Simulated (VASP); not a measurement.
# YPd3 (Pm-3m) in VASP: notebook

YPd3 is run at these levels: r2SCAN; tasks: single point, relaxation of cell and atoms.

Everything below comes from runs of VASP 6.6.1. Logs are shortened: lines on timing, memory, paths and dates and some standing lists are left out, and cuts for length are marked.

**1. The cell of the first run**

The structure is cubic, space group Pm-3m (No. 221). Conventional cell: a = 4.083 Å, b = 4.083 Å, c = 4.083 Å, α = 90.00°, β = 90.00°, γ = 90.00°. Within 3.8 Å of Y (site symmetry m-3m) lie 12 Pd at 2.89 Å. Pd (site symmetry 4/mmm) has 4 Y at 2.89 Å and 8 Pd at 2.89 Å within 3.8 Å.

**2. Single point, r2SCAN**

Contents of POSCAR:

```
YPd3
1.0
    4.0827747695      0.0000000000      0.0000000000
    0.0000000000      4.0827747695      0.0000000000
    0.0000000000      0.0000000000      4.0827747695
Y Pd
1 3
Direct
    0.0000000000      0.0000000000      0.0000000000
    0.0000000000      0.5000000000      0.5000000000
    0.5000000000      0.0000000000      0.5000000000
    0.5000000000      0.5000000000      0.0000000000
```

Contents of INCAR.step1:

```
SYSTEM = YPd3
ALGO = Normal
EDIFF = 1E-5
ENCUT = 550
GGA = PE
GGA_COMPAT = .FALSE.
ISMEAR = 1
LASPH = .TRUE.
LCHARG = .FALSE.
LREAL = .FALSE.
LWAVE = .TRUE.
NBANDS = 28
NELM = 120
PREC = Accurate
SIGMA = 0.05
```

Contents of INCAR.step2:

```
SYSTEM = YPd3
ALGO = Normal
EDIFF = 1E-6
ENCUT = 550
GGA_COMPAT = .FALSE.
ISIF = 2
ISMEAR = 1
ISTART = 1
LASPH = .TRUE.
LCHARG = .TRUE.
LELF = .TRUE.
LMIXTAU = .TRUE.
LREAL = .FALSE.
LVHAR = .TRUE.
LWAVE = .FALSE.
METAGGA = R2SCAN
NBANDS = 28
NELM = 120
PREC = Accurate
SIGMA = 0.05
```

Contents of KPOINTS:

```
k-points
0
G
  4 4 4
  0 0 0
```

Potentials or basis: VASP PAW PBE potentials, release 64 (Y_sv, Pd).

On the command line:

```
cat potpaw_PBE.64/Y_sv/POTCAR potpaw_PBE.64/Pd/POTCAR > POTCAR
cp INCAR.step1 INCAR
mpirun -np 1 vasp_std > vasp.out
cp INCAR.step2 INCAR
mpirun -np 1 vasp_std > vasp.out
```

OUTCAR:

```text
SYSTEM = YPd3
   EDIFF = 1E-6
   ENCUT = 550
   ISIF = 2
   ISMEAR = 1
   ISTART = 1
   LASPH = .TRUE.
   LREAL = .FALSE.
   METAGGA = R2SCAN
   NELM = 120
   PREC = Accurate

 ion  position               nearest neighbor table
   1  0.000  0.000  0.000-   2 2.89   3 2.89   4 2.89   2 2.89   3 2.89   2 2.89   4 2.89   2 2.89
                             3 2.89   4 2.89   3 2.89   4 2.89
   2  0.000  0.500  0.500-   1 2.89   3 2.89   4 2.89   1 2.89   4 2.89   1 2.89   3 2.89   1 2.89
                             3 2.89   4 2.89   4 2.89   3 2.89
   3  0.500  0.000  0.500-   1 2.89   2 2.89   4 2.89   1 2.89   4 2.89   2 2.89   4 2.89   4 2.89
                             1 2.89   2 2.89   1 2.89   2 2.89
   4  0.500  0.500  0.000-   1 2.89   2 2.89   3 2.89   2 2.89   3 2.89   1 2.89   3 2.89   3 2.89
                             1 2.89   2 2.89   2 2.89   1 2.89

  LATTYP: Found a simple cubic cell.
 ALAT       =     4.0827747695

  Lattice vectors:

 A1 = (   4.0827747695,   0.0000000000,   0.0000000000)
 A2 = (   0.0000000000,   4.0827747695,   0.0000000000)
 A3 = (   0.0000000000,   0.0000000000,   4.0827747695)

Analysis of symmetry for initial positions (statically):
=====================================================================
 Subroutine PRICEL returns:
 Original cell was already a primitive cell.

 Routine SETGRP: Setting up the symmetry group for a
 simple cubic supercell.

 Subroutine GETGRP returns: Found 48 space group operations
 (whereof 48 operations were pure point group operations)
 out of a pool of 48 trial point group operations.

The static configuration has the point symmetry O_h .

Analysis of symmetry for dynamics (positions and initial velocities):
=====================================================================
 Subroutine PRICEL returns:
 Original cell was already a primitive cell.

 Routine SETGRP: Setting up the symmetry group for a
 simple cubic supercell.

 Subroutine GETGRP returns: Found 48 space group operations
 (whereof 48 operations were pure point group operations)
 out of a pool of 48 trial point group operations.

The dynamic configuration has the point symmetry O_h .

 Subroutine INISYM returns: Found 48 space group operations
 (whereof 48 operations are pure point group operations),
 and found     1 'primitive' translations

----------------------------------------------------------------------------------------

                                     Primitive cell

  volume of cell :      68.0560

  direct lattice vectors                    reciprocal lattice vectors
     4.082774770  0.000000000  0.000000000     0.244931464  0.000000000  0.000000000
     0.000000000  4.082774770  0.000000000     0.000000000  0.244931464  0.000000000
     0.000000000  0.000000000  4.082774770     0.000000000  0.000000000  0.244931464

  length of vectors
     4.082774770  4.082774770  4.082774770     0.244931464  0.244931464  0.244931464

  position of ions in fractional coordinates (direct lattice)
     0.000000000  0.000000000  0.000000000
     0.000000000  0.500000000  0.500000000
     0.500000000  0.000000000  0.500000000
     0.500000000  0.500000000  0.000000000

  ion indices of the primitive-cell ions
   primitive index   ion index
                 1           1
                 2           2
                 3           3
                 4           4

----------------------------------------------------------------------------------------

 KPOINTS: k-points

Automatic generation of k-mesh.
 Grid dimensions read from file:
 generate k-points for:    4    4    4

 Generating k-lattice:

  Cartesian coordinates                     Fractional coordinates (reciprocal lattice)
     0.061232866  0.000000000  0.000000000     0.250000000  0.000000000  0.000000000
     0.000000000  0.061232866  0.000000000     0.000000000  0.250000000  0.000000000
     0.000000000  0.000000000  0.061232866     0.000000000  0.000000000  0.250000000

  Length of vectors
     0.061232866  0.061232866  0.061232866

  Shift w.r.t. Gamma in fractional coordinates (k-lattice)
     0.000000000  0.000000000  0.000000000

 Subroutine IBZKPT returns following result:
 ===========================================

 Found     10 irreducible k-points:

 Following reciprocal coordinates:
            Coordinates               Weight
  0.000000  0.000000  0.000000      1.000000
  0.250000  0.000000  0.000000      6.000000
  0.500000  0.000000  0.000000      3.000000
  0.250000  0.250000  0.000000     12.000000
  0.500000  0.250000  0.000000     12.000000
  0.500000  0.500000  0.000000      3.000000
  0.250000  0.250000  0.250000      8.000000
  0.500000  0.250000  0.250000     12.000000
  0.500000  0.500000  0.250000      6.000000
  0.500000  0.500000  0.500000      1.000000
   k-points           NKPTS =     10   k-points in BZ     NKDIM =     10   number of bands    NBANDS=     28
   number of dos      NEDOS =    301   number of ions     NIONS =      4
   total plane-waves  NPLWV =  32768
   dimension x,y,z NGX =    32 NGY =   32 NGZ =   32
   dimension x,y,z NGXF=    64 NGYF=   64 NGZF=   64
   ions per type =               1   3
   NGX,Y,Z   is equivalent  to a cutoff of  13.03, 13.03, 13.03 a.u.
   NGXF,Y,Z  is equivalent  to a cutoff of  26.06, 26.06, 26.06 a.u.
 SYSTEM =  YPd3
   PREC   = accura    normal or accurate (medium, high low for compatibility)
   ISTART =      1    job   : 0-new  1-cont  2-samecut
   ICHARG =      0    charge: 1-file 2-atom 10-const
   ISPIN  =      1    spin polarized calculation?
   LNONCOLLINEAR =      F non collinear calculations
   LSORBIT =      F    spin-orbit coupling
   LASPH  =      T    aspherical Exc in radial PAW
   ENCUT  =  550.0 eV  40.42 Ry    6.36 a.u.   7.81  7.81  7.81*2*pi/ulx,y,z
   NELM   =    120;   NELMIN=  2; NELMDL=  0     # of ELM steps
   EDIFF  = 0.1E-05   stopping-criterion for ELM
   LREAL  =      F    real-space projection
   EDIFFG = 0.1E-04   stopping-criterion for IOM
   NSW    =      0    number of steps for IOM
   IBRION =     -1    ionic relax: 0-MD 1-quasi-New 2-CG
   NFREE  =      0    steps in history (QN), initial steepest desc. (CG)
   ISIF   =      2    stress and relaxation
   ISYM   =      2    0-nonsym 1-usesym 2-fastsym
   POTIM  = 0.5000    time-step for ionic-motion
   TEBEG  =    0.0;   TEEND  =   0.0 temperature during run
   PSTRESS=    0.0 pullay stress
   NELECT =      41.0000    total number of electrons
   NUPDOWN=      -1.0000    fix difference up-down
   EMIN   =  10.00;   EMAX   =-10.00  energy-range for DOS
   EFERMI =   0.00;   METHOD = LEGACY
   ISMEAR =     1;   SIGMA  =   0.05  broadening in eV -4-tet -1-fermi 0-gaus
   EFERMI_NEDOS =   21; number of points for ismear=-14 and -15
   IALGO  =     38    algorithm
   IMIX   =      4    mixing-type and parameters
     AMIX     =   0.40;   BMIX     =  1.00
     AMIX_MAG =   1.60;   BMIX_MAG =  1.00
  volume/ion in A,a.u.               =      17.01       114.82
  Fermi-wavevector in a.u.,A,eV,Ry     =   1.382656  2.612840 26.010756  1.911737
  Thomas-Fermi vector in A             =   2.507327
   LORBIT       =      0    0 simple, 1 ext, 2 COOP (PROOUT), +10 PAW based schemes
   METAGGA = R2SCAN    functional components
   LHFCALC =     F    Hartree Fock is set to
   AEXX    =    0.0000 exact exchange contribution
   IVDW    =     0    specifies the selected vdW correction
   LEPSILON=     F    determine dielectric tensor
   LRPA    =     F    only Hartree local field effects (RPA)
 non-spin polarized calculation
 Methfessel and Paxton  Order N= 1 SIGMA  =   0.05
  energy-cutoff  :      550.00
  volume of cell :       68.06
 maximum number of plane-waves:      2012
 NGX is ok and might be reduce to    32
   NGX = 15   NGY = 15   NGZ = 15

 number of electron      40.9999992 magnetization

 Free energy of the ion-electron system (eV)
  ---------------------------------------------------
  ext. energy  EPLUGINS =         0.00000000
  ---------------------------------------------------
  free energy    TOTEN  =       -92.74917662 eV

  energy without entropy =      -92.74785431  energy(sigma->0) =      -92.74873585

 E-fermi :   8.1427     XC(G=0): -13.1996

 val. band max:        8.1426835020   @ k =   0.5000   0.5000   0.2500
 cond. band min:       8.3467748016   @ k =   0.2500   0.2500   0.0000
 fundamental gap:      0.2040912996
 Fermi energy:         8.1426835095

 k-point     1 :       0.0000    0.0000    0.0000
  band No.  band energies     occupation
      1     -35.5615      2.00000
      2     -14.9437      2.00000
      3     -14.9437      2.00000
      4     -14.9437      2.00000
      5       1.3538      2.00000
      6       2.8037      2.00000
[... 20 lines left out ...]
     27      13.9408      0.00000
     28      13.9408      0.00000

 k-point     2 :       0.2500    0.0000    0.0000
  band No.  band energies     occupation
      1     -35.5578      2.00000
      2     -15.0154      2.00000
      3     -14.9508      2.00000
      4     -14.9508      2.00000
      5       2.1098      2.00000
      6       3.1902      2.00000
[... 20 lines left out ...]
     27      14.9979      0.00000
     28      14.9979      0.00000

 k-point     3 :       0.5000    0.0000    0.0000
  band No.  band energies     occupation
      1     -35.5541      2.00000
      2     -15.0857      2.00000
      3     -14.9580      2.00000
      4     -14.9580      2.00000
      5       3.3750      2.00000
      6       3.6824      2.00000
[... 20 lines left out ...]
     27      16.2565      0.00000
     28      17.0618      0.00000

 k-point     4 :       0.2500    0.2500    0.0000
  band No.  band energies     occupation
      1     -35.5549      2.00000
      2     -15.0218      2.00000
      3     -14.9999      2.00000
      4     -14.9574      2.00000
      5       2.7473      2.00000
      6       3.5427      2.00000
[... 144 lines left out ...]
     27      14.2665      0.00000
     28      15.5833      0.00000

 k-point     9 :       0.5000    0.5000    0.2500
  band No.  band energies     occupation
      1     -35.5492      2.00000
      2     -15.0377      2.00000
      3     -15.0377      2.00000
      4     -14.9956      2.00000
      5       3.4706      2.00000
      6       3.4824      2.00000
[... 20 lines left out ...]
     27      13.0906      0.00000
     28      14.4781      0.00000

 k-point    10 :       0.5000    0.5000    0.5000
  band No.  band energies     occupation
      1     -35.5485      2.00000
      2     -15.0211      2.00000
      3     -15.0211      2.00000
      4     -15.0211      2.00000
      5       3.0381      2.00000
      6       3.0381      2.00000
[... 20 lines left out ...]
     27      13.6306      0.00000
     28      13.6306      0.00000

------------------------ aborting loop because EDIFF is reached ----------------------------------------

  FORCE on cell =-STRESS in cart. coord.  units (eV):
  Direction    XX          YY          ZZ          XY          YZ          ZX
  --------------------------------------------------------------------------------------
  -------------------------------------------------------------------------------------
  Total        0.8184062      0.8184062      0.8184062     -0.0000000     -0.0000000      0.0000000
  in kB       19.2669605     19.2669605     19.2669605     -0.0000000     -0.0000000      0.0000000
  external PRESSURE =      19.2669605 kB  Pullay stress =       0.0000000 kB

 VOLUME and BASIS-vectors are now :
 -----------------------------------------------------------------------------
  energy-cutoff  :      550.00
  volume of cell :       68.06
      direct lattice vectors                 reciprocal lattice vectors
     4.082774770  0.000000000  0.000000000     0.244931464  0.000000000  0.000000000
     0.000000000  4.082774770  0.000000000     0.000000000  0.244931464  0.000000000
     0.000000000  0.000000000  4.082774770     0.000000000  0.000000000  0.244931464

 POSITION                                       TOTAL-FORCE (eV/Angst)
 -----------------------------------------------------------------------------------
      0.00000      0.00000      0.00000         0.000000      0.000000      0.000000
      0.00000      2.04139      2.04139         0.000000      0.000000      0.000000
      2.04139      0.00000      2.04139         0.000000      0.000000      0.000000
      2.04139      2.04139      0.00000         0.000000      0.000000      0.000000
 -----------------------------------------------------------------------------------
    total drift:                                0.000000     -0.000000     -0.000000

  FREE ENERGIE OF THE ION-ELECTRON SYSTEM (eV)
  ---------------------------------------------------
  free  energy   TOTEN  =       -92.7491766197 eV

  energy  without entropy=      -92.7478543054  energy(sigma->0) =      -92.74873585
```

It took 2.6 min on 1 thread of Intel Xeon 8481C, shared host; peak memory 0.2 GiB.

What came out:

```yaml
Free_energy: -92.7492 eV
Pressure: 1.9 GPa
Band_gap_on_the_k_mesh: zero (an odd number of electrons rules out a gap without spin polarisation)
```

Levels at points of the mesh, in eV from the Fermi level:
```tsv
k point	band 17	band 18	band 19	band 20	band 21	band 22	band 23	band 24
(0.00, 0.00, 0.00)	-0.90	-0.42	-0.42	-0.42	3.40	3.40	3.40	3.49
(0.50, 0.00, 0.00)	-2.10	-2.06	-1.84	-1.30	-0.42	2.06	2.06	2.70
(0.50, 0.50, 0.00)	-2.28	-2.28	-2.10	-1.73	-1.07	1.76	1.76	2.89
(0.50, 0.50, 0.50)	-0.76	-0.76	-0.76	0.59	1.51	1.51	1.51	2.50
```

Caveat: the k points lie up to 0.38 Å⁻¹ apart, too coarse for converged energies and pressures of a metal; the PAW data sets were made with another functional, which shifts forces and pressure a little.

(Part 1 of 2 ends here.)

The gap in the log of VASP goes by the Fermi energy; the results here count the filled bands.